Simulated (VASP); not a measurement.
Level of theory: PBEsol GGA, VASP's PBE PAW potentials (set 64) (plane waves; VASP).

A VASP calculation is set up with these files.

**POSCAR**
```
ZnSiP2
1
   -2.4484899237     2.4484899237     4.7702402564
    2.4484899237    -2.4484899237     4.7702402564
    2.4484899237     2.4484899237    -4.7702402564
Zn Si P
2 2 4
Direct
  0.0000000000   0.0000000000   0.0000000000
  0.7500000000   0.2500000000   0.5000000000
  0.5000000000   0.5000000000   0.0000000000
  0.2500000000   0.7500000000   0.5000000000
  0.8750000000   0.8670445132   0.4920445132
  0.1329554868   0.6250000000   0.0079554868
  0.3750000000   0.3829554868   0.5079554868
  0.6170445132   0.1250000000   0.9920445132
```

KPOINTS:
```
Automatic mesh
0
Gamma
7 7 7
0 0 0
```

INCAR:
```
ALGO = Normal
EDIFF = 1E-6
EDIFFG = -0.02
ENCUT = 500
GGA = PS
IBRION = 2
ISIF = 3
ISMEAR = 0
LASPH = .True.
LCHARG = .False.
LMAXMIX = 4
LREAL = .False.
LWAVE = .False.
NELM = 100
NSW = 40
PREC = Accurate
PSTRESS = 450
SIGMA = 0.05
SYSTEM = ZnSiP2
```

POTCAR, in this order: Zn Si P (PBE.64 set). Program: vasp_std.

**Question.** What does the run give for the energy per atom (σ→0, without the PV term) and band gap (on the k-mesh)?

**Answer.** 
```json
{
 "energy per atom (σ→0)": "-4.538 eV/atom",
 "band gap (on the k-mesh)": "0.39 eV"
}
```

### OSZICAR
```
...
DAV:  10    -0.363046752148E+02    0.17773E-02   -0.12756E-02  3864   0.151E+00    0.188E-01
DAV:  11    -0.363047762197E+02   -0.10100E-03   -0.18033E-03  3256   0.339E-01    0.984E-02
DAV:  12    -0.363048562903E+02   -0.80071E-04   -0.28507E-04  3397   0.127E-01    0.831E-02
DAV:  13    -0.363047819832E+02    0.74307E-04   -0.33378E-04  2871   0.968E-02    0.297E-02
DAV:  14    -0.363047843605E+02   -0.23773E-05   -0.92605E-05  3333   0.840E-02    0.386E-02
DAV:  15    -0.363047820601E+02    0.23004E-05   -0.11480E-05  2904   0.221E-02    0.272E-02
DAV:  16    -0.363047825019E+02   -0.44177E-06   -0.10294E-06  1772   0.857E-03
   1 F= -.41756634E+01 E0= -.41756634E+01  d E =-.417566E+01
```

The compound is ZnSiP2 in the chalcopyrite structure. It was relaxed first under an external pressure of 45 GPa. The relaxation keeps the chalcopyrite symmetry, which need not be the stable phase at this pressure. F and E0 in the last line of OSZICAR are enthalpies of the whole cell: they include the PV term, which the DAV lines leave out.
